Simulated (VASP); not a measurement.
# CrGe (zincblende type) (F-43m) in VASP: relaxation of cell and atoms with PBEsol

Aim: the relaxation of cell and atoms of CrGe (zincblende type) with PBEsol.

Program: VASP 6.6.1. These are calculated values, not measurements. Logs are shortened: lines on timing, memory, paths and dates and some standing lists are left out, and cuts for length are marked.

**1. The cell of the first run**

The structure is cubic, space group F-43m (No. 216). The conventional cell has a = 5.716 Å, b = 5.716 Å, c = 5.716 Å, α = 90.00°, β = 90.00°, γ = 90.00°. Cr (site symmetry -43m) has 4 Ge at 2.47 Å within 3.3 Å. Within 3.3 Å of Ge (site symmetry -43m) lie 4 Cr at 2.47 Å.

**2. Relaxation of cell and atoms, PBEsol, collinear spin, ferromagnetic start**

Contents of INCAR:

```
ALGO     = Normal         # electronic algorithm
EDIFF    = 1E-7           # SCF threshold, eV
EDIFFG   = -0.005         # ionic threshold
ENCUT    = 600            # plane-wave cutoff, eV
GGA      = PS             # functional
IBRION   = 2              # ionic algorithm
ISIF     = 3              # what is computed and relaxed
ISMEAR   = -1             # smearing method
ISPIN    = 2              # spin polarisation
LASPH    = True           # aspherical terms in the spheres
LCHARG   = False          # write CHGCAR
LMAXMIX  = 4              # l up to which the mixer works
LORBIT   = 11             # projections on sites
LREAL    = False          # projectors in reciprocal space
LWAVE    = False          # write WAVECAR
MAGMOM   = 2 0            # initial moments
NELM     = 150            # most SCF steps
NSW      = 60             # ionic steps
PREC     = Accurate       # precision mode
SIGMA    = 0.05           # smearing width, eV
```

Contents of KPOINTS:

```
k-points
0
Gamma
  12 12 12
```

Contents of POSCAR:

```
CrGe
1.0
    0.0000000000      2.8578412099      2.8578412099
    2.8578412099      0.0000000000      2.8578412099
    2.8578412099      2.8578412099      0.0000000000
Cr Ge
1 1
Direct
    0.0000000000      0.0000000000      0.0000000000
    0.2500000000      0.2500000000      0.2500000000
```

Potentials or basis: VASP PAW PBE potentials, release 64 (Cr_pv, Ge_d).

Command:

```console
cat potpaw_PBE.64/Cr_pv/POTCAR potpaw_PBE.64/Ge_d/POTCAR > POTCAR
mpirun -np 1 vasp_std > vasp.out
```

OUTCAR:

```text
EDIFF = 1E-7
   EDIFFG = -0.005
   ENCUT = 600
   GGA = PS
   IBRION = 2
   ISIF = 3
   ISMEAR = -1
   ISPIN = 2
   LASPH = True
   LORBIT = 11
   LREAL = False
   NELM = 150
   NSW = 60
   PREC = Accurate

 ion  position               nearest neighbor table
   1  0.000  0.000  0.000-   2 2.47   2 2.47   2 2.47   2 2.47
   2  0.250  0.250  0.250-   1 2.47   1 2.47   1 2.47   1 2.47

  LATTYP: Found a face centered cubic cell.
 ALAT       =     5.7156824198

  Lattice vectors:

 A1 = (   0.0000000000,   2.8578412099,   2.8578412099)
 A2 = (   2.8578412099,   0.0000000000,   2.8578412099)
 A3 = (   2.8578412099,   2.8578412099,   0.0000000000)

Analysis of symmetry for initial positions (statically):
=====================================================================
 Subroutine PRICEL returns:
 Original cell was already a primitive cell.

 Routine SETGRP: Setting up the symmetry group for a
 face centered cubic supercell.

 Subroutine GETGRP returns: Found 24 space group operations
 (whereof 24 operations were pure point group operations)
 out of a pool of 48 trial point group operations.

The static configuration has the point symmetry T_d .

Analysis of symmetry for dynamics (positions and initial velocities):
=====================================================================
 Subroutine PRICEL returns:
 Original cell was already a primitive cell.

 Routine SETGRP: Setting up the symmetry group for a
 face centered cubic supercell.

 Subroutine GETGRP returns: Found 24 space group operations
 (whereof 24 operations were pure point group operations)
 out of a pool of 48 trial point group operations.

The dynamic configuration has the point symmetry T_d .

Analysis of structural, dynamic, and magnetic symmetry:
=====================================================================
 Subroutine PRICEL returns:
 Original cell was already a primitive cell.

 Routine SETGRP: Setting up the symmetry group for a
 face centered cubic supercell.

 Subroutine GETGRP returns: Found 24 space group operations
 (whereof 24 operations were pure point group operations)
 out of a pool of 48 trial point group operations.

The overall configuration has the point symmetry T_d .

 Subroutine INISYM returns: Found 24 space group operations
 (whereof 24 operations are pure point group operations),
 and found     1 'primitive' translations

----------------------------------------------------------------------------------------

                                     Primitive cell

  volume of cell :      46.6814

  direct lattice vectors                    reciprocal lattice vectors
     0.000000000  2.857841210  2.857841210    -0.174957236  0.174957236  0.174957236
     2.857841210  0.000000000  2.857841210     0.174957236 -0.174957236  0.174957236
     2.857841210  2.857841210  0.000000000     0.174957236  0.174957236 -0.174957236

  length of vectors
     4.041597798  4.041597798  4.041597798     0.303034823  0.303034823  0.303034823

  position of ions in fractional coordinates (direct lattice)
     0.000000000  0.000000000  0.000000000
     0.250000000  0.250000000  0.250000000

  ion indices of the primitive-cell ions
   primitive index   ion index
                 1           1
                 2           2

----------------------------------------------------------------------------------------

 KPOINTS: k-points

Automatic generation of k-mesh.
 Grid dimensions read from file:
 generate k-points for:   12   12   12

 Generating k-lattice:

  Cartesian coordinates                     Fractional coordinates (reciprocal lattice)
    -0.014579770  0.014579770  0.014579770     0.083333333  0.000000000  0.000000000
     0.014579770 -0.014579770  0.014579770     0.000000000  0.083333333  0.000000000
     0.014579770  0.014579770 -0.014579770     0.000000000  0.000000000  0.083333333

  Length of vectors
     0.025252902  0.025252902  0.025252902

  Shift w.r.t. Gamma in fractional coordinates (k-lattice)
     0.000000000  0.000000000  0.000000000

 Subroutine IBZKPT returns following result:
 ===========================================

 Found     72 irreducible k-points:

 Following reciprocal coordinates:
            Coordinates               Weight
  0.000000  0.000000  0.000000      1.000000
  0.083333  0.000000  0.000000      8.000000
  0.166667  0.000000  0.000000      8.000000
  0.250000  0.000000  0.000000      8.000000
  0.333333  0.000000  0.000000      8.000000
  0.416667  0.000000  0.000000      8.000000
[... 16 lines left out ...]
  0.500000  0.166667  0.000000     24.000000
 -0.416667  0.166667  0.000000     24.000000
 [... further k-points ...]
   k-points           NKPTS =     72   k-points in BZ     NKDIM =     72   number of bands    NBANDS=     18
   number of dos      NEDOS =    301   number of ions     NIONS =      2
   total plane-waves  NPLWV =  32768
   dimension x,y,z NGX =    32 NGY =   32 NGZ =   32
   dimension x,y,z NGXF=    64 NGYF=   64 NGZF=   64
   ions per type =               1   1
   NGX,Y,Z   is equivalent  to a cutoff of  13.16, 13.16, 13.16 a.u.
   NGXF,Y,Z  is equivalent  to a cutoff of  26.33, 26.33, 26.33 a.u.
 SYSTEM =  unknown system
   PREC   = accura    normal or accurate (medium, high low for compatibility)
   ISTART =      0    job   : 0-new  1-cont  2-samecut
   ICHARG =      2    charge: 1-file 2-atom 10-const
   ISPIN  =      2    spin polarized calculation?
   LNONCOLLINEAR =      F non collinear calculations
   LSORBIT =      F    spin-orbit coupling
   LASPH  =      T    aspherical Exc in radial PAW
   ENCUT  =  600.0 eV  44.10 Ry    6.64 a.u.   8.07  8.07  8.07*2*pi/ulx,y,z
   NELM   =    150;   NELMIN=  2; NELMDL= -5     # of ELM steps
   EDIFF  = 0.1E-06   stopping-criterion for ELM
   LREAL  =      F    real-space projection
   EDIFFG = -.5E-02   stopping-criterion for IOM
   NSW    =     60    number of steps for IOM
   IBRION =      2    ionic relax: 0-MD 1-quasi-New 2-CG
   NFREE  =      1    steps in history (QN), initial steepest desc. (CG)
   ISIF   =      3    stress and relaxation
   ISYM   =      2    0-nonsym 1-usesym 2-fastsym
   POTIM  = 0.5000    time-step for ionic-motion
   TEBEG  =    0.0;   TEEND  =   0.0 temperature during run
   PSTRESS=    0.0 pullay stress
   NELECT =      26.0000    total number of electrons
   NUPDOWN=      -1.0000    fix difference up-down
   EMIN   =  10.00;   EMAX   =-10.00  energy-range for DOS
   EFERMI =   0.00;   METHOD = LEGACY
   ISMEAR =    -1;   SIGMA  =   0.05  broadening in eV -4-tet -1-fermi 0-gaus
   EFERMI_NEDOS =   21; number of points for ismear=-14 and -15
   IALGO  =     38    algorithm
   IMIX   =      4    mixing-type and parameters
     AMIX     =   0.40;   BMIX     =  1.00
     AMIX_MAG =   1.60;   BMIX_MAG =  1.00
  volume/ion in A,a.u.               =      23.34       157.51
  Fermi-wavevector in a.u.,A,eV,Ry     =   1.346949  2.545365 24.684668  1.814272
  Thomas-Fermi vector in A             =   2.474739
   LORBIT       =     11    0 simple, 1 ext, 2 COOP (PROOUT), +10 PAW based schemes
   GGA     = PS    functional components
   LHFCALC =     F    Hartree Fock is set to
   AEXX    =    0.0000 exact exchange contribution
   IVDW    =     0    specifies the selected vdW correction
   LEPSILON=     F    determine dielectric tensor
   LRPA    =     F    only Hartree local field effects (RPA)
 conjugate gradient relaxation of ions
 spin polarized calculation
  energy-cutoff  :      600.00
  volume of cell :       46.68
 maximum number of plane-waves:      1588
   NGX = 17   NGY = 17   NGZ = 17

--------------------------------------- Ionic step        1  -------------------------------------------

 number of electron      26.0000017 magnetization       2.2366038

 Free energy of the ion-electron system (eV)
  ---------------------------------------------------
  ext. energy  EPLUGINS =         0.00000000
  ---------------------------------------------------
  free energy    TOTEN  =       -12.91222813 eV

  energy without entropy =      -12.89023167  energy(sigma->0) =      -12.90122990

 E-fermi :   3.1998     XC(G=0):  -9.9028

 val. band max:        3.1951299762   @ k =  -0.4167   0.5000   0.0833
 cond. band min:       3.2043237744   @ k =  -0.4167   0.1667   0.0000
 fundamental gap:      0.0091937981
 Fermi energy:         3.1998479560

 spin component 1

 k-point     1 :       0.0000    0.0000    0.0000
  band No.  band energies     occupation
      1     -40.0780      1.00000
      2     -40.0780      1.00000
      3     -40.0780      1.00000
      4     -19.9134      1.00000
      5     -19.9134      1.00000
      6     -19.9134      1.00000
[... 10 lines left out ...]
     17       8.6653      0.00000
     18       8.6653      0.00000
[... 1049 lines left out ...]
 POSITION                                       TOTAL-FORCE (eV/Angst)
 -----------------------------------------------------------------------------------
      2.73020      5.46040      2.73020         0.000000      0.000000      0.000000
      1.36510      1.36510      1.36510        -0.000000     -0.000000     -0.000000
 -----------------------------------------------------------------------------------
    total drift:                               -0.000001     -0.000001     -0.000001

  FREE ENERGIE OF THE ION-ELECTRON SYSTEM (eV)
  ---------------------------------------------------
  free  energy   TOTEN  =       -13.0250977030 eV

  energy  without entropy=      -13.0188607082  energy(sigma->0) =      -13.02197921

--------------------------------------- Ionic step        3  -------------------------------------------

 number of electron      26.0000009 magnetization       2.0541868

 Free energy of the ion-electron system (eV)
  ---------------------------------------------------
  ext. energy  EPLUGINS =         0.00000000
  ---------------------------------------------------
  free energy    TOTEN  =       -13.02891269 eV

  energy without entropy =      -13.02149451  energy(sigma->0) =      -13.02520360

 E-fermi :   4.1430     XC(G=0): -10.4611

 val. band max:        4.1249452942   @ k =  -0.4167   0.4167   0.0000
 cond. band min:       4.1500280624   @ k =   0.5000   0.4167   0.0000
 fundamental gap:      0.0250827682
 Fermi energy:         4.1429629273

 spin component 1

 k-point     1 :       0.0000    0.0000    0.0000
  band No.  band energies     occupation
      1     -39.0482      1.00000
      2     -39.0482      1.00000
      3     -39.0482      1.00000
      4     -18.9606      1.00000
      5     -18.9606      1.00000
      6     -18.9606      1.00000
[... 10 lines left out ...]
     17      10.3637      0.00000
     18      10.3637      0.00000
[... 1013 lines left out ...]
 POSITION                                       TOTAL-FORCE (eV/Angst)
 -----------------------------------------------------------------------------------
      0.00000     -0.00000      0.00000         0.000000      0.000000      0.000000
      1.37402      1.37402      1.37402        -0.000000     -0.000000     -0.000000
 -----------------------------------------------------------------------------------
    total drift:                               -0.000001     -0.000001     -0.000001

  FREE ENERGIE OF THE ION-ELECTRON SYSTEM (eV)
  ---------------------------------------------------
  free  energy   TOTEN  =       -13.0289126910 eV

  energy  without entropy=      -13.0214945139  energy(sigma->0) =      -13.02520360

 reached required accuracy - stopping structural energy minimisation

 total charge

# of ion       s       p       d       tot
------------------------------------------
    1        0.318   6.200   4.232  10.750
    2        1.181   1.344  10.010  12.535
--------------------------------------------------
tot          1.499   7.544  14.242  23.284

 magnetization (x)

# of ion       s       p       d       tot
------------------------------------------
    1        0.006  -0.021   2.291   2.276
    2       -0.029  -0.219   0.034  -0.214
--------------------------------------------------
tot         -0.023  -0.241   2.325   2.061
```

It took 2 min on 1 thread of Intel Xeon 6975P-C (Granite Rapids), shared host; peak memory 0.3 GiB.

What came out:

| Quantity | Value |
| --- | --- |
| Free energy | -13.0289 eV |
| Relaxed volume | 20.75 Å³/atom |
| Relaxed cell | a = 3.886 Å, b = 3.886 Å, c = 3.886 Å, α = 60.00°, β = 60.00°, γ = 60.00° |
| Space group after relaxing (to 0.1 Å) | F-43m (No. 216) |
| Energy gained by relaxing | 58.3 meV/atom |
| Ionic steps | 3 |
| Pressure after relaxing | 0.0 GPa |
| Net moment | 2.05 μB per cell |
| Site moments | Cr +2.28; Ge -0.21 μB |
| Valence electrons inside the program's atomic spheres | Cr 10.75; Ge 12.54 |

The path:
```tsv
step	energy change (eV)	largest force (eV/Å)	pressure (GPa)	volume (Å³)
1	0.0000	0.0000	-6.35	46.68
2	-0.1129	0.0000	1.56	40.70
3	-0.1167	0.0000	0.03	41.50
```

Final structure:
```
Cr Ge
1.0
     0.00000    2.74803    2.74803
     2.74803    0.00000    2.74803
     2.74803    2.74803    0.00000
Cr Ge
1 1
Direct
  0.00000 0.00000 0.00000
  0.25000 0.25000 0.25000
```

Caveat: the PAW data sets were made with another functional, which shifts forces and pressure a little.
